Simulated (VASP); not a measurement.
A cell of C (graphite) near equilibrium:

```xyz
4
Lattice="1.2307 -2.1317 0.0000 1.2307 2.1317 0.0000 0.0000 0.0000 7.1930" Properties=species:S:1:pos:R:3 pbc="T T T"
C      0.0000     0.0000     1.7982
C      0.0000     0.0000     5.3947
C      1.2307     0.7106     1.7982
C      1.2307    -0.7106     5.3947
```

Computed with PBEsol GGA, VASP's PBE PAW potentials (set 64) (plane waves; VASP).

Without a dispersion term in the relaxation, distances and binding between the weakly bound layers, chains or molecules are unreliable, and so is what depends on them.

| run | ΔE (meV/atom) | σxx | σyy | σzz | largest shear component, with its sign (GPa) | largest force (eV/Å) |
|---|---|---|---|---|---|---|
| as it is | 0.0 | -0.80 | -0.80 | -0.10 | 0.00 | 0.000 |
| after one change | 6.9 | 11.58 | 11.58 | -0.01 | 0.00 | 0.000 |
Stress is in GPa, positive when the cell is compressed.

Problem. Name the change that produced these shifts.
(A) isotropic strain of -1.0 %
(B) biaxial strain of +4.0 % in the xy plane
(C) uniaxial strain of +4.0 % along z
(D) isotropic strain of -3.0 %

Solution. A, isotropic strain of -1.0 %

The compound is C in the graphite structure.
